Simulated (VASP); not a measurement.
# CaSi (Cmcm) in VASP: further runs

One crystal, CaSi, is run at these levels: PBEsol; tasks: single point.

Program: VASP 6.6.1. These are calculated values, not measurements. Logs are shortened: lines on timing, memory, paths and dates and some standing lists are left out, and cuts for length are marked.

### Step 1. The crystal as given

It takes space group Cmcm (No. 63, orthorhombic). The conventional cell has a = 4.405 Å, b = 10.503 Å, c = 3.821 Å, α = 90.00°, β = 90.00°, γ = 90.00°. Around Ca (site symmetry m2m) lie 7 Si at 3.01 to 3.12 Å. Around Si (site symmetry m2m) lie 2 Si at 2.41 Å.

The cell was built by a generator and isn't the measured one.

### Step 2. Single point, PBEsol

INCAR

```
PREC     = Accurate       # precision mode
ENCUT    = 520            # plane-wave cutoff, eV
EDIFF    = 1E-6           # SCF threshold, eV
ISMEAR   = 0              # smearing method
SIGMA    = 0.05           # smearing width, eV
LREAL    = False          # projectors in reciprocal space
LASPH    = True           # aspherical terms in the spheres
NELM     = 100            # most SCF steps
ALGO     = Normal         # electronic algorithm
ISIF     = 2              # what is computed and relaxed
LWAVE    = False          # write WAVECAR
LCHARG   = True           # write CHGCAR
GGA      = PS             # functional
LELF     = True           # ELF
LVHAR    = True         
NBANDS   = 22             # bands
```

KPOINTS

```
regular mesh
0
Gamma
  8 8 8
```

POSCAR

```
CaSi
1.0
    2.2024853695     -5.2514442379      0.0000000000
    2.2024853695      5.2514442379      0.0000000000
    0.0000000000      0.0000000000      3.8209337600
Ca Si
2 2
Direct
    0.8598227186      0.1401772814      0.2500000000
    0.1401772814      0.8598227186      0.7500000000
    0.5697425299      0.4302574701      0.2500000000
    0.4302574701      0.5697425299      0.7500000000
```

Potentials or basis: VASP PAW PBE potentials, release 64 (Ca_sv, Si).

Run with:

```
> cat potpaw_PBE.64/Ca_sv/POTCAR potpaw_PBE.64/Si/POTCAR > POTCAR
> mpirun -np 1 vasp_std > vasp.out
```

OUTCAR:

```text
PREC = Accurate
   ENCUT = 520
   EDIFF = 1E-6
   ISMEAR = 0
   LREAL = False
   LASPH = True
   NELM = 100
   ISIF = 2
   GGA = PS

 ion  position               nearest neighbor table
   1  0.860  0.140  0.250-   4 3.01   4 3.01   4 3.01   4 3.01   3 3.05   3 3.12   3 3.12
   2  0.140  0.860  0.750-   3 3.01   3 3.01   3 3.01   3 3.01   4 3.05   4 3.12   4 3.12
   3  0.570  0.430  0.250-   4 2.41   4 2.41   2 3.01   2 3.01   2 3.01   2 3.01   1 3.05   1 3.12
                             1 3.12
   4  0.430  0.570  0.750-   3 2.41   3 2.41   1 3.01   1 3.01   1 3.01   1 3.01   2 3.05   2 3.12
                             2 3.12

  LATTYP: Found a base centered orthorhombic cell.
 ALAT       =     4.4049707390
 B/A-ratio  =     2.3843265025
 C/A-ratio  =     0.8674141070

  Lattice vectors:

 A1 = (   2.2024853695,  -5.2514442379,   0.0000000000)
 A2 = (   2.2024853695,   5.2514442379,   0.0000000000)
 A3 = (   0.0000000000,   0.0000000000,   3.8209337600)

Analysis of symmetry for initial positions (statically):
=====================================================================
 Subroutine PRICEL returns:
 Original cell was already a primitive cell.

 Routine SETGRP: Setting up the symmetry group for a
 base centered orthorhombic supercell.

 Subroutine GETGRP returns: Found  8 space group operations
 (whereof  4 operations were pure point group operations)
 out of a pool of  8 trial point group operations.

The static configuration has the point symmetry C_2h.
 The point group associated with its full space group is D_2h.

Analysis of symmetry for dynamics (positions and initial velocities):
=====================================================================
 Subroutine PRICEL returns:
 Original cell was already a primitive cell.

 Routine SETGRP: Setting up the symmetry group for a
 base centered orthorhombic supercell.

 Subroutine GETGRP returns: Found  8 space group operations
 (whereof  4 operations were pure point group operations)
 out of a pool of  8 trial point group operations.

The dynamic configuration has the point symmetry C_2h.
 The point group associated with its full space group is D_2h.

 Subroutine INISYM returns: Found  8 space group operations
 (whereof  4 operations are pure point group operations),
 and found     1 'primitive' translations

----------------------------------------------------------------------------------------

                                     Primitive cell

  volume of cell :      88.3876

  direct lattice vectors                    reciprocal lattice vectors
     2.202485370 -5.251444238  0.000000000     0.227016264 -0.095211903  0.000000000
     2.202485370  5.251444238  0.000000000     0.227016264  0.095211903  0.000000000
     0.000000000  0.000000000  3.820933760     0.000000000  0.000000000  0.261716131

  length of vectors
     5.694612224  5.694612224  3.820933760     0.246174106  0.246174106  0.261716131

  position of ions in fractional coordinates (direct lattice)
     0.859822719  0.140177281  0.250000000
     0.140177281  0.859822719  0.750000000
     0.569742530  0.430257470  0.250000000
     0.430257470  0.569742530  0.750000000

  ion indices of the primitive-cell ions
   primitive index   ion index
                 1           1
                 2           2
                 3           3
                 4           4

----------------------------------------------------------------------------------------

 KPOINTS: regular mesh

Automatic generation of k-mesh.
 Grid dimensions read from file:
 generate k-points for:    8    8    8

 Generating k-lattice:

  Cartesian coordinates                     Fractional coordinates (reciprocal lattice)
     0.028377033 -0.011901488  0.000000000     0.125000000 -0.000000000  0.000000000
     0.028377033  0.011901488  0.000000000    -0.000000000  0.125000000  0.000000000
     0.000000000  0.000000000  0.032714516     0.000000000  0.000000000  0.125000000

  Length of vectors
     0.030771763  0.030771763  0.032714516

  Shift w.r.t. Gamma in fractional coordinates (k-lattice)
     0.000000000  0.000000000  0.000000000

 Subroutine IBZKPT returns following result:
 ===========================================

 Found    105 irreducible k-points:

 Following reciprocal coordinates:
            Coordinates               Weight
  0.000000  0.000000  0.000000      1.000000
  0.125000  0.000000  0.000000      4.000000
  0.250000  0.000000  0.000000      4.000000
  0.375000  0.000000  0.000000      4.000000
  0.500000  0.000000  0.000000      2.000000
  0.125000  0.125000  0.000000      2.000000
[... 16 lines left out ...]
  0.125000  0.000000  0.125000      8.000000
  0.250000  0.000000  0.125000      8.000000
 [... further k-points ...]
   k-points           NKPTS =    105   k-points in BZ     NKDIM =    105   number of bands    NBANDS=     22
   number of dos      NEDOS =    301   number of ions     NIONS =      4
   total plane-waves  NPLWV =  49392
   dimension x,y,z NGX =    42 NGY =   42 NGZ =   28
   dimension x,y,z NGXF=    84 NGYF=   84 NGZF=   56
   ions per type =               2   2
   NGX,Y,Z   is equivalent  to a cutoff of  12.26, 12.26, 12.18 a.u.
   NGXF,Y,Z  is equivalent  to a cutoff of  24.52, 24.52, 24.37 a.u.
 SYSTEM =  unknown system
   PREC   = accura    normal or accurate (medium, high low for compatibility)
   ISTART =      0    job   : 0-new  1-cont  2-samecut
   ICHARG =      2    charge: 1-file 2-atom 10-const
   ISPIN  =      1    spin polarized calculation?
   LNONCOLLINEAR =      F non collinear calculations
   LSORBIT =      F    spin-orbit coupling
   LASPH  =      T    aspherical Exc in radial PAW
   ENCUT  =  520.0 eV  38.22 Ry    6.18 a.u.  10.59 10.59  7.10*2*pi/ulx,y,z
   NELM   =    100;   NELMIN=  2; NELMDL= -5     # of ELM steps
   EDIFF  = 0.1E-05   stopping-criterion for ELM
   LREAL  =      F    real-space projection
   EDIFFG = 0.1E-04   stopping-criterion for IOM
   NSW    =      0    number of steps for IOM
   IBRION =     -1    ionic relax: 0-MD 1-quasi-New 2-CG
   NFREE  =      0    steps in history (QN), initial steepest desc. (CG)
   ISIF   =      2    stress and relaxation
   ISYM   =      2    0-nonsym 1-usesym 2-fastsym
   POTIM  = 0.5000    time-step for ionic-motion
   TEBEG  =    0.0;   TEEND  =   0.0 temperature during run
   PSTRESS=    0.0 pullay stress
   NELECT =      28.0000    total number of electrons
   NUPDOWN=      -1.0000    fix difference up-down
   EMIN   =  10.00;   EMAX   =-10.00  energy-range for DOS
   EFERMI =   0.00;   METHOD = LEGACY
   ISMEAR =     0;   SIGMA  =   0.05  broadening in eV -4-tet -1-fermi 0-gaus
   EFERMI_NEDOS =   21; number of points for ismear=-14 and -15
   IALGO  =     38    algorithm
   IMIX   =      4    mixing-type and parameters
     AMIX     =   0.40;   BMIX     =  1.00
     AMIX_MAG =   1.60;   BMIX_MAG =  1.00
  volume/ion in A,a.u.               =      22.10       149.12
  Fermi-wavevector in a.u.,A,eV,Ry     =   1.115999  2.108932 16.945422  1.245453
  Thomas-Fermi vector in A             =   2.252609
   LORBIT       =      0    0 simple, 1 ext, 2 COOP (PROOUT), +10 PAW based schemes
   GGA     = PS    functional components
   LHFCALC =     F    Hartree Fock is set to
   AEXX    =    0.0000 exact exchange contribution
   IVDW    =     0    specifies the selected vdW correction
   LEPSILON=     F    determine dielectric tensor
   LRPA    =     F    only Hartree local field effects (RPA)
 non-spin polarized calculation
 Gauss-broadening in eV      SIGMA  =   0.05
  energy-cutoff  :      520.00
  volume of cell :       88.39
 maximum number of plane-waves:      2424
   NGX = 21   NGY = 21   NGZ = 15

 number of electron      28.0000005 magnetization

 Free energy of the ion-electron system (eV)
  ---------------------------------------------------
  ext. energy  EPLUGINS =         0.00000000
  ---------------------------------------------------
  free energy    TOTEN  =       -18.06906426 eV

  energy without entropy =      -18.06706623  energy(sigma->0) =      -18.06806524

 E-fermi :   5.1623     XC(G=0):  -9.7188

 val. band max:        5.1514465535   @ k =  -0.2500   0.2500   0.3750
 cond. band min:       5.1648660138   @ k =  -0.1250   0.1250   0.2500
 fundamental gap:      0.0134194602
 Fermi energy:         5.1623171673

 k-point     1 :       0.0000    0.0000    0.0000
  band No.  band energies     occupation
      1     -35.3550      2.00000
      2     -35.3134      2.00000
      3     -16.6433      2.00000
      4     -16.5289      2.00000
      5     -16.4843      2.00000
      6     -16.4542      2.00000
[... 14 lines left out ...]
     21       8.8665      0.00000
     22       9.2114      0.00000

 k-point     2 :       0.1250    0.0000    0.0000
  band No.  band energies     occupation
      1     -35.3536      2.00000
      2     -35.3144      2.00000
      3     -16.6401      2.00000
      4     -16.5378      2.00000
      5     -16.4894      2.00000
      6     -16.4507      2.00000
[... 14 lines left out ...]
     21       9.1783      0.00000
     22       9.1886      0.00000

 k-point     3 :       0.2500    0.0000    0.0000
  band No.  band energies     occupation
      1     -35.3499      2.00000
      2     -35.3171      2.00000
      3     -16.6343      2.00000
      4     -16.5613      2.00000
      5     -16.4958      2.00000
      6     -16.4413      2.00000
[... 14 lines left out ...]
     21       9.2914      0.00000
     22       9.9900      0.00000
[... 476 lines left out ...]
 k-point    23 :       0.1250    0.0000    0.1250
  band No.  band energies     occupation
      1     -35.3510      2.00000
      2     -35.3148      2.00000
      3     -16.6295      2.00000
      4     -16.5344      2.00000
      5     -16.4897      2.00000
      6     -16.4633      2.00000
[... 14 lines left out ...]
     21       9.2430      0.00000
     22       9.3176      0.00000

 k-point    24 :       0.2500    0.0000    0.1250
  band No.  band energies     occupation
      1     -35.3476      2.00000
      2     -35.3173      2.00000
      3     -16.6247      2.00000
      4     -16.5584      2.00000
      5     -16.4989      2.00000
      6     -16.4524      2.00000
[... 14 lines left out ...]
     21       9.2948      0.00000
     22       9.8951      0.00000

 [... further k-points ...]
[... 5 lines left out ...]
  --------------------------------------------------------------------------------------
  -------------------------------------------------------------------------------------
  Total        1.4792287      1.4562049      1.4763890      0.0000000      0.0000000      0.0000000
  in kB       26.8135683     26.3962218     26.7620937      0.0000000      0.0000000      0.0000000
  external PRESSURE =      26.6572946 kB  Pullay stress =       0.0000000 kB

 VOLUME and BASIS-vectors are now :
 -----------------------------------------------------------------------------
  energy-cutoff  :      520.00
  volume of cell :       88.39
      direct lattice vectors                 reciprocal lattice vectors
     2.202485370 -5.251444238  0.000000000     0.227016264 -0.095211903  0.000000000
     2.202485370  5.251444238  0.000000000     0.227016264  0.095211903  0.000000000
     0.000000000  0.000000000  3.820933760     0.000000000  0.000000000  0.261716131

 POSITION                                       TOTAL-FORCE (eV/Angst)
 -----------------------------------------------------------------------------------
      2.20249     -3.77918      0.95523         0.000000      0.005188      0.000000
      2.20249      3.77918      2.86570         0.000000     -0.005188     -0.000000
      2.20249     -0.73250      0.95523         0.000000      0.000151     -0.000000
      2.20249      0.73250      2.86570         0.000000     -0.000151     -0.000000
 -----------------------------------------------------------------------------------
    total drift:                                0.000000      0.000000     -0.000000

  FREE ENERGIE OF THE ION-ELECTRON SYSTEM (eV)
  ---------------------------------------------------
  free  energy   TOTEN  =       -18.0690642622 eV

  energy  without entropy=      -18.0670662269  energy(sigma->0) =      -18.06806524
```

Wall time 2.8 min (1 thread of AMD EPYC 7R43 (Zen 3), shared host); peak memory 0.3 GiB.

What came out:

```yaml
Free_energy: -18.0691 eV
Pressure: 2.7 GPa
Largest_force: 0.005 eV/Å
Band_gap_on_the_k_mesh: none (metal or under the smearing width)
```

Forces on the atoms (eV/Å):
```
Ca   0.000  0.005  0.000
Ca   0.000 -0.005  0.000
Si   0.000  0.000  0.000
Si   0.000  0.000  0.000
```

Levels at points of the mesh, in eV from the Fermi level:
| k point | band 10 | band 11 | band 12 | band 13 | band 14 | band 15 | band 16 | band 17 | band 18 | band 19 |
| --- | --- | --- | --- | --- | --- | --- | --- | --- | --- | --- |
| (0.00, 0.00, 0.00) | -5.31 | -2.62 | -2.23 | -1.72 | -0.35 | 0.92 | 1.13 | 2.92 | 3.47 | 3.48 |
| (0.50, 0.00, 0.00) | -5.17 | -3.99 | -2.22 | -1.98 | -0.75 | 1.37 | 1.60 | 1.66 | 3.20 | 3.34 |
| (0.50, 0.50, 0.00) | -6.23 | -2.11 | -1.79 | -1.00 | -0.15 | 0.14 | 2.08 | 2.42 | 2.76 | 2.82 |
| (0.00, 0.00, 0.50) | -7.97 | -2.54 | -2.54 | -1.31 | -1.31 | -0.23 | -0.23 | 3.13 | 3.13 | 3.91 |
| (0.50, 0.00, 0.50) | -7.74 | -2.83 | -2.83 | -2.00 | -2.00 | 0.36 | 0.36 | 3.57 | 3.57 | 4.06 |
| (0.50, 0.50, 0.50) | -7.78 | -3.50 | -3.50 | -1.04 | -1.04 | 1.14 | 1.14 | 2.51 | 2.51 | 2.68 |

Caveat: the PAW data sets were made with another functional, which shifts forces and pressure a little.

### Step 3. Single point, PBEsol

This run uses another cell than the first one, of 22.56 Å³/atom, 1.021 times its volume.

INCAR

```
PREC = Accurate ; ENCUT = 520
EDIFF = 1E-6 ; ISMEAR = 0
SIGMA = 0.05 ; LREAL = F
LASPH = T ; NELM = 80
ALGO = Normal ; ISIF = 2
LWAVE = F ; LCHARG = T
GGA = PS ; LELF = T
LVHAR = T ; NBANDS = 22
```

KPOINTS

```
Automatic mesh
0
Gamma
  8 8 8
```

POSCAR

```
CaSi
1.0
    2.2200029627     -5.2887895358      0.0000000000
    2.2200029627      5.2887895358      0.0000000000
    0.0000000000      0.0000000000      3.8424329960
Ca Si
2 2
Direct
    0.8601911222      0.1398088778      0.2500000000
    0.1398088778      0.8601911222      0.7500000000
    0.5694820225      0.4305179775      0.2500000000
    0.4305179775      0.5694820225      0.7500000000
```

Potentials or basis: VASP PAW PBE potentials, release 64 (Ca_sv, Si).

Run with:

```
> cat potpaw_PBE.64/Ca_sv/POTCAR potpaw_PBE.64/Si/POTCAR > POTCAR
> mpirun -np 1 vasp_std > vasp.out
```

Wall time 4 min (1 thread of AMD EPYC 7R43 (Zen 3), shared host); peak memory 0.33 GiB.

Results (log left out):

| Property | Result |
| --- | --- |
| Free energy | -18.0924 eV |
| Pressure | 1.3 GPa |
| Largest force | 0.005 eV/Å |
| Band gap on the k mesh | none (metal or under the smearing width) |

Forces in eV/Å, atoms in the order of the input:
```
Ca   0.000  0.005  0.000
Ca   0.000 -0.005  0.000
Si   0.000  0.001  0.000
Si   0.000 -0.001  0.000
```

Levels at points of the mesh, in eV from the Fermi level:
```tsv
k point	band 11	band 12	band 13	band 14	band 15	band 16	band 17	band 18
(0.00, 0.00, 0.00)	-2.62	-2.24	-1.73	-0.33	0.88	1.09	2.89	3.36
(0.50, 0.00, 0.00)	-3.99	-2.21	-1.98	-0.75	1.31	1.58	1.66	3.15
(0.50, 0.50, 0.00)	-2.12	-1.80	-0.98	-0.15	0.11	2.05	2.36	2.66
(0.00, 0.00, 0.50)	-2.53	-2.53	-1.30	-1.30	-0.22	-0.22	3.03	3.03
(0.50, 0.00, 0.50)	-2.81	-2.81	-2.00	-2.00	0.35	0.35	3.50	3.50
(0.50, 0.50, 0.50)	-3.48	-3.48	-1.05	-1.05	1.14	1.14	2.49	2.49
```

Caveat: the PAW data sets were made with another functional, which shifts forces and pressure a little.

(Continued in part 2 of 2.)
